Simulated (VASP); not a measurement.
# MgSc (P6_3mc) in VASP: relaxation of cell and atoms with PBEsol

Aim: the relaxation of cell and atoms of MgSc with PBEsol.

All numbers are computed with VASP 6.6.1; they aren't measurements. Logs are shortened: lines on timing, memory, paths and dates and some standing lists are left out, and cuts for length are marked.

## (1) The cell of the first run

Symmetry: P6_3mc, No. 186, hexagonal system. Conventional cell: a = 4.420 Å, b = 4.420 Å, c = 7.218 Å, α = 90.00°, β = 90.00°, γ = 120.00°. Mg (site symmetry 3m) has 4 Sc at 2.71 Å within 3.6 Å. Within 3.6 Å of Sc (site symmetry 3m) lie 4 Mg at 2.71 Å.

## (2) Relaxation of cell and atoms, PBEsol

INCAR

```
SYSTEM = MgSc
ALGO = Normal ; EDIFF = 1E-6
EDIFFG = -0.01 ; ENCUT = 600
GGA = PS ; IBRION = 2
ISIF = 3 ; ISMEAR = -1
LASPH = .True. ; LCHARG = .False.
LREAL = .False. ; LWAVE = .False.
NELM = 60 ; NSW = 80
PREC = Accurate ; SIGMA = 0.1
```

KPOINTS

```
k-points
0
Gamma
  7 7 4
  0 0 0
```

POSCAR

```
MgSc
1.0
    4.4200000000      0.0000000000      0.0000000000
   -2.2100000000      3.8278322847      0.0000000000
    0.0000000000      0.0000000000      7.2178600000
Mg Sc
2 2
Direct
    0.3333333333      0.6666666667      0.0000000000
    0.6666666667      0.3333333333      0.5000000000
    0.3333333333      0.6666666667      0.3750000000
    0.6666666667      0.3333333333      0.8750000000
```

Potentials or basis: VASP PAW PBE potentials, release 64 (Mg, Sc_sv).

Run with:

```sh
$ cat potpaw_PBE.64/Mg/POTCAR potpaw_PBE.64/Sc_sv/POTCAR > POTCAR
$ mpirun -np 1 vasp_std > vasp.out
```

OUTCAR:

```text
SYSTEM = MgSc
   EDIFF = 1E-6
   EDIFFG = -0.01
   ENCUT = 600
   GGA = PS
   IBRION = 2
   ISIF = 3
   ISMEAR = -1
   LASPH = .True.
   LREAL = .False.
   NELM = 60
   NSW = 80
   PREC = Accurate

 ion  position               nearest neighbor table
   1  0.333  0.667  0.000-   4 2.71   4 2.71   4 2.71   3 2.71
   2  0.667  0.333  0.500-   3 2.71   3 2.71   3 2.71   4 2.71
   3  0.333  0.667  0.375-   2 2.71   2 2.71   2 2.71   1 2.71
   4  0.667  0.333  0.875-   1 2.71   1 2.71   1 2.71   2 2.71

  LATTYP: Found a hexagonal cell.
 ALAT       =     4.4200000000
 C/A-ratio  =     1.6330000000

  Lattice vectors:

 A1 = (   4.4200000000,   0.0000000000,   0.0000000000)
 A2 = (  -2.2100000000,   3.8278322847,   0.0000000000)
 A3 = (   0.0000000000,   0.0000000000,   7.2178600000)

Analysis of symmetry for initial positions (statically):
=====================================================================
 Subroutine PRICEL returns:
 Original cell was already a primitive cell.

 Routine SETGRP: Setting up the symmetry group for a
 hexagonal supercell.

 Subroutine GETGRP returns: Found 12 space group operations
 (whereof  6 operations were pure point group operations)
 out of a pool of 24 trial point group operations.

The static configuration has the point symmetry C_3v.
 The point group associated with its full space group is C_6v.

Analysis of symmetry for dynamics (positions and initial velocities):
=====================================================================
 Subroutine PRICEL returns:
 Original cell was already a primitive cell.

 Routine SETGRP: Setting up the symmetry group for a
 hexagonal supercell.

 Subroutine GETGRP returns: Found 12 space group operations
 (whereof  6 operations were pure point group operations)
 out of a pool of 24 trial point group operations.

The dynamic configuration has the point symmetry C_3v.
 The point group associated with its full space group is C_6v.

 Subroutine INISYM returns: Found 12 space group operations
 (whereof  6 operations are pure point group operations),
 and found     1 'primitive' translations

----------------------------------------------------------------------------------------

                                     Primitive cell

  volume of cell :     122.1191

  direct lattice vectors                    reciprocal lattice vectors
     4.420000000  0.000000000  0.000000000     0.226244344  0.130622233  0.000000000
    -2.210000000  3.827832285  0.000000000     0.000000000  0.261244466  0.000000000
     0.000000000  0.000000000  7.217860000     0.000000000  0.000000000  0.138545220

  length of vectors
     4.420000000  4.420000000  7.217860000     0.261244466  0.261244466  0.138545220

  position of ions in fractional coordinates (direct lattice)
     0.333333333  0.666666667  0.000000000
     0.666666667  0.333333333  0.500000000
     0.333333333  0.666666667  0.375000000
     0.666666667  0.333333333  0.875000000

  ion indices of the primitive-cell ions
   primitive index   ion index
                 1           1
                 2           2
                 3           3
                 4           4

----------------------------------------------------------------------------------------

 KPOINTS: k-points

Automatic generation of k-mesh.
 Grid dimensions read from file:
 generate k-points for:    7    7    4

 Generating k-lattice:

  Cartesian coordinates                     Fractional coordinates (reciprocal lattice)
     0.032320621  0.018660319  0.000000000     0.142857143  0.000000000  0.000000000
     0.000000000  0.037320638  0.000000000     0.000000000  0.142857143  0.000000000
     0.000000000  0.000000000  0.034636305     0.000000000  0.000000000  0.250000000

  Length of vectors
     0.037320638  0.037320638  0.034636305

  Shift w.r.t. Gamma in fractional coordinates (k-lattice)
     0.000000000  0.000000000  0.000000000

 Subroutine IBZKPT returns following result:
 ===========================================

 Found     24 irreducible k-points:

 Following reciprocal coordinates:
            Coordinates               Weight
  0.000000  0.000000  0.000000      1.000000
  0.142857  0.000000  0.000000      6.000000
  0.285714  0.000000  0.000000      6.000000
  0.428571  0.000000  0.000000      6.000000
  0.142857  0.142857  0.000000      6.000000
  0.285714  0.142857  0.000000     12.000000
[... 16 lines left out ...]
  0.428571  0.142857  0.500000      6.000000
  0.285714  0.285714  0.500000      6.000000
   k-points           NKPTS =     24   k-points in BZ     NKDIM =     24   number of bands    NBANDS=     17
   number of dos      NEDOS =    301   number of ions     NIONS =      4
   total plane-waves  NPLWV =  77760
   dimension x,y,z NGX =    36 NGY =   36 NGZ =   60
   dimension x,y,z NGXF=    72 NGYF=   72 NGZF=  120
   ions per type =               2   2
   NGX,Y,Z   is equivalent  to a cutoff of  13.54, 13.54, 13.82 a.u.
   NGXF,Y,Z  is equivalent  to a cutoff of  27.08, 27.08, 27.64 a.u.
 SYSTEM =  MgSc
   PREC   = accura    normal or accurate (medium, high low for compatibility)
   ISTART =      0    job   : 0-new  1-cont  2-samecut
   ICHARG =      2    charge: 1-file 2-atom 10-const
   ISPIN  =      1    spin polarized calculation?
   LNONCOLLINEAR =      F non collinear calculations
   LSORBIT =      F    spin-orbit coupling
   LASPH  =      T    aspherical Exc in radial PAW
   ENCUT  =  600.0 eV  44.10 Ry    6.64 a.u.   8.83  8.83 14.42*2*pi/ulx,y,z
   NELM   =     60;   NELMIN=  2; NELMDL= -5     # of ELM steps
   EDIFF  = 0.1E-05   stopping-criterion for ELM
   LREAL  =      F    real-space projection
   EDIFFG = -.1E-01   stopping-criterion for IOM
   NSW    =     80    number of steps for IOM
   IBRION =      2    ionic relax: 0-MD 1-quasi-New 2-CG
   NFREE  =      1    steps in history (QN), initial steepest desc. (CG)
   ISIF   =      3    stress and relaxation
   ISYM   =      2    0-nonsym 1-usesym 2-fastsym
   POTIM  = 0.5000    time-step for ionic-motion
   TEBEG  =    0.0;   TEEND  =   0.0 temperature during run
   PSTRESS=    0.0 pullay stress
   NELECT =      26.0000    total number of electrons
   NUPDOWN=      -1.0000    fix difference up-down
   EMIN   =  10.00;   EMAX   =-10.00  energy-range for DOS
   EFERMI =   0.00;   METHOD = LEGACY
   ISMEAR =    -1;   SIGMA  =   0.10  broadening in eV -4-tet -1-fermi 0-gaus
   EFERMI_NEDOS =   21; number of points for ismear=-14 and -15
   IALGO  =     38    algorithm
   IMIX   =      4    mixing-type and parameters
     AMIX     =   0.40;   BMIX     =  1.00
     AMIX_MAG =   1.60;   BMIX_MAG =  1.00
  volume/ion in A,a.u.               =      30.53       206.03
  Fermi-wavevector in a.u.,A,eV,Ry     =   0.977548  1.847298 13.001727  0.955600
  Thomas-Fermi vector in A             =   2.108254
   LORBIT       =      0    0 simple, 1 ext, 2 COOP (PROOUT), +10 PAW based schemes
   GGA     = PS    functional components
   LHFCALC =     F    Hartree Fock is set to
   AEXX    =    0.0000 exact exchange contribution
   IVDW    =     0    specifies the selected vdW correction
   LEPSILON=     F    determine dielectric tensor
   LRPA    =     F    only Hartree local field effects (RPA)
 conjugate gradient relaxation of ions
 non-spin polarized calculation
  energy-cutoff  :      600.00
  volume of cell :      122.12
 maximum number of plane-waves:      4109
 NGX is ok and might be reduce to    36
   NGX = 17   NGY = 17   NGZ = 29

--------------------------------------- Ionic step        1  -------------------------------------------

 number of electron      26.0000005 magnetization

 Free energy of the ion-electron system (eV)
  ---------------------------------------------------
  ext. energy  EPLUGINS =         0.00000000
  ---------------------------------------------------
  free energy    TOTEN  =       -10.86335536 eV

  energy without entropy =      -10.63921402  energy(sigma->0) =      -10.75128469

------------------------ aborting loop because EDIFF is reached ----------------------------------------

  FORCE on cell =-STRESS in cart. coord.  units (eV):
  Direction    XX          YY          ZZ          XY          YZ          ZX
  --------------------------------------------------------------------------------------
  -------------------------------------------------------------------------------------
  Total        3.1579957      3.1579957      2.9942195      0.0000000      0.0000000      0.0000000
  in kB       41.4322474     41.4322474     39.2835378      0.0000000      0.0000000      0.0000000
  external PRESSURE =      40.7160109 kB  Pullay stress =       0.0000000 kB
[... 95 lines left out ...]
  FREE ENERGIE OF THE ION-ELECTRON SYSTEM (eV)
  ---------------------------------------------------
  free  energy   TOTEN  =       -11.1247232094 eV

  energy  without entropy=      -10.8620231999  energy(sigma->0) =      -10.99337320

[... ionic steps 4 to 45 ...]

--------------------------------------- Ionic step       46  -------------------------------------------

 number of electron      25.9999991 magnetization

------------------------ aborting loop because EDIFF is reached ----------------------------------------

  FORCE on cell =-STRESS in cart. coord.  units (eV):
  Direction    XX          YY          ZZ          XY          YZ          ZX
  --------------------------------------------------------------------------------------
  -------------------------------------------------------------------------------------
  Total        0.0847769      0.0847769      0.0064325      0.0000000     -0.0000000      0.0000000
  in kB        1.0295576      1.0295576      0.0781186      0.0000000     -0.0000000      0.0000000
  external PRESSURE =       0.7124112 kB  Pullay stress =       0.0000000 kB
[... 61 lines left out ...]
  energy  without entropy=      -12.3489793679  energy(sigma->0) =      -12.48934473

--------------------------------------- Ionic step       48  -------------------------------------------

 number of electron      25.9999992 magnetization

 Free energy of the ion-electron system (eV)
  ---------------------------------------------------
  ext. energy  EPLUGINS =         0.00000000
  ---------------------------------------------------
  free energy    TOTEN  =       -12.62982563 eV

  energy without entropy =      -12.34863438  energy(sigma->0) =      -12.48923000

 E-fermi :   1.1976     XC(G=0):  -7.9793

 val. band max:        1.1934801004   @ k =   0.0000   0.0000   0.2500
 cond. band min:       1.2077724662   @ k =   0.1429   0.0000   0.2500
 fundamental gap:      0.0142923658
 Fermi energy:         1.1976005867

 k-point     1 :       0.0000    0.0000    0.0000
  band No.  band energies     occupation
      1     -48.8820      2.00000
      2     -48.8798      2.00000
      3     -27.6208      2.00000
      4     -27.6208      2.00000
      5     -27.6114      2.00000
      6     -27.6114      2.00000
[... 9 lines left out ...]
     16       1.7516      0.00782
     17       1.7516      0.00782
[... 489 lines left out ...]
  FREE ENERGIE OF THE ION-ELECTRON SYSTEM (eV)
  ---------------------------------------------------
  free  energy   TOTEN  =       -12.6298256270 eV

  energy  without entropy=      -12.3486343815  energy(sigma->0) =      -12.48923000

 reached required accuracy - stopping structural energy minimisation
```

It took 44 min on 1 thread of AMD EPYC 7R13 (Zen 3), shared host; peak memory 0.28 GiB.

Results:

```
Free energy                            : -12.6298 eV
Relaxed volume                         : 33.05 Å³/atom
Relaxed cell                           : a = 5.107 Å, b = 5.107 Å, c = 5.854 Å, α = 90.00°, β = 90.00°, γ = 120.00°
Space group after relaxing (to 0.05 Å) : P6_3/mmc (No. 194)
Energy gained by relaxing              : 441.6 meV/atom
Ionic steps                            : 48
Pressure after relaxing                : 0.0 GPa
Largest force after relaxing           : 0.005 eV/Å
Band gap on the k mesh                 : zero (band 13 reaches 1.35 eV, above the bottom of band 14 at 0.70 eV)
```

Forces on the atoms (eV/Å):
```
Mg   0.000  0.000  0.005
Mg   0.000  0.000  0.005
Sc   0.000  0.000 -0.005
Sc   0.000  0.000 -0.005
```

The path:
| step | energy change (eV) | largest force (eV/Å) | pressure (GPa) | volume (Å³) |
| --- | --- | --- | --- | --- |
| 1 | 0.0000 | 0.0280 | 4.07 | 122.12 |
| 3 | -0.2614 | 0.0307 | -0.31 | 148.54 |
| 5 | -0.2640 | 0.0309 | 0.05 | 145.46 |
| 7 | -0.2697 | 0.1333 | 0.02 | 145.53 |
| 9 | -0.3343 | 0.6180 | -0.05 | 145.54 |
| 11 | -0.4269 | 2.9940 | 1.20 | 140.26 |
| 13 | -0.5166 | 2.4482 | 0.51 | 142.30 |
| 15 | -0.5127 | 2.5076 | 0.56 | 142.12 |
| 17 | -0.5128 | 2.5098 | 0.57 | 142.12 |
| 19 | -0.5131 | 2.5178 | 0.57 | 142.13 |
| 21 | -0.5141 | 2.5497 | 0.58 | 142.15 |
| 23 | -0.5153 | 2.5907 | 0.60 | 142.19 |
| 25 | -0.5232 | 2.5843 | 0.60 | 142.21 |
| 27 | -0.5545 | 2.5587 | 0.55 | 142.29 |
| 29 | -0.6746 | 2.4533 | 0.36 | 142.60 |
| 31 | -1.0468 | 1.9436 | -0.12 | 143.61 |
| 33 | -1.1556 | 1.4018 | -0.11 | 144.15 |
| 35 | -1.5440 | 0.7980 | -1.02 | 143.47 |
| 37 | -1.6720 | 0.3701 | -1.51 | 142.33 |
| 39 | -1.6997 | 0.3496 | -1.24 | 140.31 |
| 41 | -1.6970 | 0.1554 | 2.20 | 122.45 |
| 43 | -1.7611 | 0.1366 | 0.32 | 130.72 |
| 45 | -1.7663 | 0.0055 | 0.08 | 131.82 |
| 47 | -1.7664 | 0.0098 | 0.08 | 131.96 |
| 48 | -1.7665 | 0.0049 | 0.03 | 132.20 |

Final structure:
```
CELL_PARAMETERS angstrom
5.10654 0.00000 0.00000
-2.55327 4.42239 0.00000
0.00000 0.00000 5.85415
ATOMIC_POSITIONS crystal
Mg 0.33333 0.66667 0.93742
Mg 0.66667 0.33333 0.43742
Sc 0.33333 0.66667 0.43758
Sc 0.66667 0.33333 0.93758
```

Caveat: the PAW data sets were made with another functional, which shifts forces and pressure a little.
